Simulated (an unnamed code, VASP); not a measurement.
**CaPdO2: VASP beside the unnamed code**

Wanted: the spread between two codes on one cell, functional and k mesh. The cell is generated by rule, not measured, and may not be a known phase. The cell is taken from a series of runs on this material, whose earlier steps may have relaxed, scaled, displaced or heated it; both programs get it as it stands.

Calculated with the unnamed code; plane waves, with VASP 6.6.1 beside it; PBE.

The structure was built from a prototype and need not be the compound's stable phase.

### Step 1. The starting structure

The structure is tetragonal, space group P4/mmm (No. 123). The conventional cell has a = 4.460 Å, b = 4.460 Å, c = 3.350 Å, α = 90.00°, β = 90.00°, γ = 90.00°. Ca has 8 O at 2.79 Å nearest. Nearest to Pd lie 4 O at 2.23 Å. Nearest to O lie 2 Pd at 2.23 Å and 4 Ca at 2.79 Å. Farther neighbours and most contacts between anions are not listed.

### Step 2. VASP: relaxation of cell and atoms, PBE

The relaxed volume is the usual yardstick between codes: in a stiff, nearly cubic crystal its relative difference is about their pressure difference at one cell divided by the bulk modulus.

Lines of VASP's logs that name or quote its potential files are left out.

File INCAR:

```
PREC = Accurate ; ENCUT = 600
EDIFF = 1E-6 ; ISMEAR = -1
SIGMA = 0.02 ; LREAL = False
LASPH = True ; NELM = 80
ALGO = Normal ; ISIF = 3
LWAVE = False ; LCHARG = False
GGA = PE ; IBRION = 2
NSW = 100 ; EDIFFG = -0.01
```

File POSCAR:

```
CaPdO2
1.0
    4.4600000000      0.0000000000      0.0000000000
    0.0000000000      4.4600000000      0.0000000000
    0.0000000000      0.0000000000      3.3500000000
Ca Pd O
1 1 2
Direct
    0.5000000000      0.5000000000      0.5000000000
    0.0000000000      0.0000000000      0.0000000000
    0.5000000000      0.0000000000      0.0000000000
    0.0000000000      0.5000000000      0.0000000000
```

File KPOINTS:

```
regular mesh
0
Gamma
  6 6 6
```

The projector-augmented-wave data sets are Ca_sv, Pd and O (PBE family, release 64).

The run is started by

```
$ mpirun -np 1 vasp_std > vasp.out
```

Numbers of over 12 decimals in the logs are rounded to 6 here.

Output:

```text
[banner, memory and clock lines left out]
POSCAR found type information on POSCAR CaPdO
 POSCAR found :  3 types and       4 ions
 LDA part: xc-table for (Slater+PW92), standard interpolation
 POSCAR, INCAR and KPOINTS ok, starting setup
 FFT: planning ... GRIDC
 FFT: planning ... GRID_SOFT
 FFT: planning ... GRID
 WAVECAR not read
 entering main loop
N       E                     dE             d eps       ncg     rms          rms(c)
DAV:   1     0.290856996655E+03    0.29086E+03   -0.17522E+04  1600   0.171E+03
DAV:   2    -0.283726961708E+00   -0.29114E+03   -0.27790E+03  1828   0.416E+02
DAV:   3    -0.254469972379E+02   -0.25163E+02   -0.24341E+02  2368   0.111E+02
DAV:   4    -0.265387120490E+02   -0.10917E+01   -0.10855E+01  2304   0.187E+01
DAV:   5    -0.265661040000E+02   -0.27392E-01   -0.27380E-01  2260   0.289E+00    0.149E+01
DAV:   6    -0.243543648125E+02    0.22117E+01   -0.38837E+01  1724   0.438E+01    0.154E+01
DAV:   7    -0.223534199047E+02    0.20009E+01   -0.94668E+00  1868   0.281E+01    0.407E+00
DAV:   8    -0.223138346312E+02    0.39585E-01   -0.79616E-01  1852   0.771E+00    0.202E+00
DAV:   9    -0.223088683317E+02    0.49663E-02   -0.92840E-02  2168   0.221E+00    0.575E-01
DAV:  10    -0.223075619494E+02    0.13064E-02   -0.10487E-02  2360   0.101E+00    0.181E-01
DAV:  11    -0.223080753992E+02   -0.51345E-03   -0.14663E-03  2092   0.343E-01    0.784E-02
DAV:  12    -0.223081648966E+02   -0.89497E-04   -0.50152E-04  1980   0.248E-01    0.481E-02
DAV:  13    -0.223081437475E+02    0.21149E-04   -0.90036E-05  2020   0.104E-01    0.456E-03
DAV:  14    -0.223081443214E+02   -0.57395E-06   -0.72402E-06  2072   0.179E-02
   1 F= -.22308144E+02 E0= -.22305133E+02  d E =-.223081E+02
[...]
2 F= -.23354681E+02 E0= -.23352952E+02  d E =-.104654E+01
[...]
3 F= -.23533311E+02 E0= -.23530996E+02  d E =-.122517E+01
[...]
4 F= -.23532691E+02 E0= -.23530371E+02  d E =-.122455E+01
[...]
5 F= -.23536098E+02 E0= -.23533750E+02  d E =-.340669E-02
[...]
6 F= -.23536171E+02 E0= -.23533837E+02  d E =-.348032E-02
[...]
7 F= -.23538200E+02 E0= -.23535966E+02  d E =-.202897E-02
       N       E                     dE             d eps       ncg     rms          rms(c)
DAV:   1    -0.235415735213E+02   -0.33736E-02   -0.93913E-02  1612   0.283E+00    0.367E-01
DAV:   2    -0.235386081324E+02    0.29654E-02   -0.95749E-03  1812   0.920E-01    0.139E-01
DAV:   3    -0.235383727461E+02    0.23539E-03   -0.96089E-04  1960   0.306E-01    0.728E-02
DAV:   4    -0.235383073414E+02    0.65405E-04   -0.29654E-04  2424   0.196E-01    0.452E-02
DAV:   5    -0.235383007247E+02    0.66166E-05   -0.75825E-05  2664   0.809E-02    0.160E-02
DAV:   6    -0.235383085749E+02   -0.78501E-05   -0.37757E-05  1904   0.482E-02    0.105E-02
DAV:   7    -0.235383067659E+02    0.18089E-05   -0.74666E-06  1816   0.198E-02    0.281E-03
DAV:   8    -0.235383066984E+02    0.67524E-07   -0.75588E-07  1036   0.735E-03
   8 F= -.23538307E+02 E0= -.23536134E+02  d E =-.213527E-02
[... lines that VASP prints between these steps are left out, but for these:]
 ZBRENT: interpolating
 ZBRENT: accuracy reached
 reached required accuracy - stopping structural energy minimisation
```

OUTCAR, selected parts (step 2):

```text
 ion  position               nearest neighbor table
   1  0.500  0.500  0.500-
   2  0.000  0.000  0.000-   3 2.23   4 2.23   4 2.23   3 2.23
   3  0.500  0.000  0.000-   2 2.23   2 2.23
   4  0.000  0.500  0.000-   2 2.23   2 2.23

----------------------------------------------------------------------------------------

  volume of cell :      66.6369

  direct lattice vectors                    reciprocal lattice vectors
     4.460000000  0.000000000  0.000000000     0.224215247  0.000000000  0.000000000
     0.000000000  4.460000000  0.000000000     0.000000000  0.224215247  0.000000000
     0.000000000  0.000000000  3.350000000     0.000000000  0.000000000  0.298507463

 Following reciprocal coordinates:
            Coordinates               Weight
  0.000000  0.000000  0.000000      1.000000
  0.166667  0.000000  0.000000      4.000000
  0.333333  0.000000  0.000000      4.000000
  0.500000  0.000000  0.000000      2.000000
  0.166667  0.166667  0.000000      4.000000
  0.333333  0.166667  0.000000      8.000000
  0.500000  0.166667  0.000000      4.000000
  0.333333  0.333333  0.000000      4.000000
  0.500000  0.333333  0.000000      4.000000
  0.500000  0.500000  0.000000      1.000000
  0.000000  0.000000  0.166667      2.000000
  0.166667  0.000000  0.166667      8.000000
  0.333333  0.000000  0.166667      8.000000
  0.500000  0.000000  0.166667      4.000000
  0.166667  0.166667  0.166667      8.000000
  0.333333  0.166667  0.166667     16.000000
  0.500000  0.166667  0.166667      8.000000
  0.333333  0.333333  0.166667      8.000000
  0.500000  0.333333  0.166667      8.000000
  0.500000  0.500000  0.166667      2.000000
  0.000000  0.000000  0.333333      2.000000
  0.166667  0.000000  0.333333      8.000000
  0.333333  0.000000  0.333333      8.000000
  0.500000  0.000000  0.333333      4.000000
[...]
band No.  band energies     occupation
      1     -34.3684      2.00000
      2     -15.4847      2.00000
      3     -15.4255      2.00000
      4     -15.3592      2.00000
      5     -12.6503      2.00000
      6     -12.2629      2.00000
      7       0.2462      2.00000
      8       0.3003      2.00000
      9       1.2125      2.00000
     10       1.5922      2.00000
     11       2.0584      2.00000
     12       2.6830      2.00000
     13       2.8175      2.00000
     14       3.7844      2.00000
     15       4.0246      2.00000
     16       4.1375      2.00000
     17       5.9705      0.00000
     18       9.0830      0.00000
     19       9.8780      0.00000
     20      10.8383      0.00000

 k-point    16 :       0.3333    0.1667    0.1667
  band No.  band energies     occupation
      1     -34.3662      2.00000
      2     -15.5679      2.00000
      3     -15.4390      2.00000
      4     -15.3505      2.00000
      5     -12.4165      2.00000
      6     -12.1696      2.00000
      7      -0.9312      2.00000
      8       0.1877      2.00000
      9       0.6199      2.00000
     10       1.3405      2.00000
     11       1.8596      2.00000
     12       2.6577      2.00000
     13       2.7319      2.00000
     14       4.0234      2.00000
     15       4.4975      2.00000
     16       4.9090      2.00000
     17       6.8216      0.00000
     18       9.6827      0.00000
     19      10.5513      0.00000
     20      10.6836      0.00000

 k-point    17 :       0.5000    0.1667    0.1667
  band No.  band energies     occupation
      1     -34.3650      2.00000
      2     -15.6173      2.00000
      3     -15.4351      2.00000
      4     -15.3459      2.00000
      5     -12.2787      2.00000
      6     -12.1400      2.00000
      7      -1.4522      2.00000
      8       0.0938      2.00000
      9       0.4889      2.00000
     10       1.1845      2.00000
     11       1.8637      2.00000
     12       2.6193      2.00000
     13       2.6687      2.00000
     14       4.0146      2.00000
     15       4.8472      2.00000
     16       5.2583      1.26918
     17       7.0353      0.00000
     18       9.9480      0.00000
     19      10.5002      0.00000
     20      10.9290      0.00000

 k-point    18 :       0.3333    0.3333    0.1667
  band No.  band energies     occupation
      1     -34.3640      2.00000
      2     -15.5580      2.00000
      3     -15.5360      2.00000
      4     -15.3386      2.00000
      5     -12.2001      2.00000
      6     -12.0608      2.00000
      7      -0.9895      2.00000
      8      -0.8551      2.00000
      9      -0.2791      2.00000
     10       1.3148      2.00000
     11       1.3983      2.00000
     12       2.6400      2.00000
     13       3.2964      2.00000
     14       4.6751      2.00000
     15       4.8276      2.00000
     16       4.9513      2.00000
     17       8.2494      0.00000
     18      10.0995      0.00000
     19      10.4470      0.00000
     20      11.0194      0.00000

 [... further k-points ...]

------------------------ aborting loop because EDIFF is reached ----------------------------------------

  FORCE on cell =-STRESS in cart. coord.  units (eV):
  Direction    XX          YY          ZZ          XY          YZ          ZX
  --------------------------------------------------------------------------------------
  augment   111.64916   111.64916   119.25348     0.00000     0.00000     0.00000
  -------------------------------------------------------------------------------------
  Total        0.0338784      0.0338784      0.0057264      0.0000000      0.0000000      0.0000000
  in kB        1.0376434      1.0376434      0.1753904      0.0000000      0.0000000      0.0000000
  external PRESSURE =       0.7502257 kB  Pullay stress =       0.0000000 kB

 VOLUME and BASIS-vectors are now :
 -----------------------------------------------------------------------------
  energy-cutoff  :      600.00
  volume of cell :       52.31
      direct lattice vectors                 reciprocal lattice vectors
     4.045675283  0.000000000  0.000000000     0.247177524  0.000000000  0.000000000
     0.000000000  4.045675283 -0.000000000     0.000000000  0.247177524 -0.000000000
     0.000000000  0.000000000  3.195975742     0.000000000  0.000000000  0.312893489

 POSITION                                       TOTAL-FORCE (eV/Angst)
 -----------------------------------------------------------------------------------
      2.02284      2.02284      1.59799         0.000000      0.000000      0.000000
      0.00000      0.00000     -0.00000         0.000000      0.000000      0.000000
      2.02284      0.00000     -0.00000         0.000000      0.000000      0.000000
      0.00000      2.02284     -0.00000         0.000000     -0.000000      0.000000
 -----------------------------------------------------------------------------------
    total drift:                                0.000000      0.000000     -0.000000

  FREE ENERGIE OF THE ION-ELECTRON SYSTEM (eV)
  ---------------------------------------------------
  free  energy   TOTEN  =       -23.5383066984 eV

  energy  without entropy=      -23.5339620668  energy(sigma->0) =      -23.53613438

 reached required accuracy - stopping structural energy minimisation

[... 6 further parts left out ...]
```

CONTCAR:

```
CaPdO2
   1.00000000000000
     4.0456752830352318    0.0000000000000000    0.0000000000000000
     0.0000000000000000    4.0456752830352318   -0.0000000000000000
     0.0000000000000000    0.0000000000000000    3.1959757424488764
  Ca              Pd              O
     1     1     2
Direct
     0.5000000000000000    0.5000000000000000    0.5000000000000000
     0.0000000000000000    0.0000000000000000    0.0000000000000000
     0.5000000000000000    0.0000000000000000    0.0000000000000000
     0.0000000000000000    0.5000000000000000    0.0000000000000000
```

[end of part 1 of 2]

[Lines on the potential files, build, host, timing and source positions are cut from VASP's logs without a mark.]

[Logs are printed without paths, hosts, clocks, repeated set-up lines and the standing remarks that a program may print on its own settings, such as how far it seeks lower states.]

[Hosts, paths, dates, database ids (printed as entryN), source tags and the programs' standing remarks are cut or masked in the printed files.]

[VASP runs that did not converge can be left out without a line of their own.]
